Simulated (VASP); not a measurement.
Level of theory: r2SCAN meta-GGA, VASP's PBE PAW potentials (set 64) (plane waves; VASP).

Input for VASP

### KPOINTS
```
Automatic
0
Gamma
5 8 1
```

### INCAR
```
SYSTEM = Tl(100) slab
PREC = Normal
ENCUT = 400
EDIFF = 1E-6
NELM = 100
ALGO = Normal
LREAL = .FALSE.
LASPH = .TRUE.
ISMEAR = 1
SIGMA = 0.1
METAGGA = R2SCAN
LMIXTAU = .TRUE.
LMAXMIX = 4
LWAVE = .FALSE.
LCHARG = .FALSE.
NELMIN = 4
LDIPOL = .TRUE.
IDIPOL = 3
DIPOL = 0.5 0.5 0.5
LVHAR = .TRUE.
LORBIT = 11
```

**POSCAR**
```
Tl(100) slab
1
    5.5571291924     0.0000000000     0.0000000000
    0.0000000000     3.5426836811     0.0000000000
    0.0000000000     0.0000000000    27.6306719480
Tl
8
Direct
  0.2500000000   0.5000000000   0.3501149047
  0.7500000000   0.0000000000   0.3198300125
  0.2500000000   0.0000000000   0.4629615005
  0.7500000000   0.5000000000   0.4271660182
  0.2500000000   0.5000000000   0.5728339818
  0.7500000000   1.0000000000   0.5370384995
  0.2500000000   1.0000000000   0.6801699875
  0.7500000000   0.5000000000   0.6498850953
```

POTCAR, in this order: Tl_d (PBE.64 set). Program: vasp_std. Read from the step before: WAVECAR.

The run wrote:

File OSZICAR:
```
       N       E                     dE             d eps       ncg     rms          rms(c)
DAV:   1    -0.424568489948E+03   -0.42457E+03   -0.13795E-03  1948   0.243E-01    0.282E-02
DAV:   2    -0.424568279086E+03    0.21086E-03   -0.12308E-03  1926   0.250E-01    0.194E-02
DAV:   3    -0.424568324928E+03   -0.45842E-04   -0.91113E-05  1910   0.621E-02    0.106E-02
DAV:   4    -0.424568291607E+03    0.33320E-04   -0.31231E-05  1872   0.311E-02    0.574E-03
DAV:   5    -0.424568313284E+03   -0.21677E-04   -0.12289E-05  1588   0.201E-02    0.139E-03
DAV:   6    -0.424568347340E+03   -0.34056E-04   -0.11197E-05  1840   0.191E-02    0.181E-03
DAV:   7    -0.424568339190E+03    0.81499E-05   -0.83073E-07  1204   0.571E-03    0.119E-03
DAV:   8    -0.424568333545E+03    0.56447E-05   -0.95881E-07  1164   0.722E-03    0.436E-04
DAV:   9    -0.424568329901E+03    0.36447E-05   -0.10326E-06  1152   0.719E-03    0.251E-04
DAV:  10    -0.424568333766E+03   -0.38651E-05   -0.64334E-07  1164   0.508E-03    0.178E-04
DAV:  11    -0.424568332932E+03    0.83381E-06   -0.53524E-07  1164   0.456E-03
   1 F= -.42456833E+03 E0= -.42457028E+03  d E =0.585316E-02
```

**OUTCAR**
```
------------------------ aborting loop because EDIFF is reached ----------------------------------------
  FORCE on cell =-STRESS in cart. coord.  units (eV):
  Direction    XX          YY          ZZ          XY          YZ          ZX
  --------------------------------------------------------------------------------------
  Total        0.8418706     -2.3021250     -0.8625820      0.0000000      0.0000000     -0.0000000
  in kB        2.4796000     -6.7805538     -2.5406020      0.0000000      0.0000000     -0.0000000
  external PRESSURE =      -2.2805186 kB  Pullay stress =       0.0000000 kB
  volume of cell :      543.97
      direct lattice vectors                 reciprocal lattice vectors
     5.557129192  0.000000000  0.000000000     0.179949029  0.000000000  0.000000000
     0.000000000  3.542683681  0.000000000     0.000000000  0.282271885  0.000000000
     0.000000000  0.000000000 27.630671948     0.000000000  0.000000000  0.036191664
 POSITION                                       TOTAL-FORCE (eV/Angst)
 -----------------------------------------------------------------------------------
      1.38928      1.77134      9.67391         0.000000      0.000000      0.089054
      4.16785      0.00000      8.83712         0.000000      0.000000     -0.013934
      1.38928      0.00000     12.79194        -0.000000      0.000000     -0.013416
      4.16785      1.77134     11.80288         0.000000      0.000000      0.048477
      1.38928      1.77134     15.82779        -0.000000      0.000000     -0.048477
      4.16785      0.00000     14.83873         0.000000      0.000000      0.013416
      1.38928      0.00000     18.79355         0.000000     -0.000000      0.013934
      4.16785      1.77134     17.95676         0.000000      0.000000     -0.089054
 -----------------------------------------------------------------------------------
    total drift:                                0.000000      0.000000      0.000000
  FREE ENERGIE OF THE ION-ELECTRON SYSTEM (eV)
  ---------------------------------------------------
  free  energy   TOTEN  =      -424.5683329320 eV

  energy  without entropy=     -424.5741860963  energy(sigma->0) =     -424.57028399

 total charge

# of ion       s       p       d       tot
------------------------------------------
    1        1.191   0.370   9.621  11.183
    2        1.218   0.334   9.625  11.177
    3        1.182   0.387   9.623  11.192
    4        1.183   0.400   9.620  11.203
    5        1.183   0.400   9.620  11.203
    6        1.182   0.387   9.623  11.192
    7        1.218   0.334   9.625  11.177
    8        1.191   0.370   9.621  11.183
--------------------------------------------------
tot          9.548   2.982  76.978  89.509
```
(Selected blocks of OUTCAR.)

This is a single-point run: the electronic loop converged and the ions were not moved. The slab is not fully relaxed, with forces up to 0.089 eV/Å left.

The cell is a thin slab with vacuum, built from Tl (hcp): (100) face.
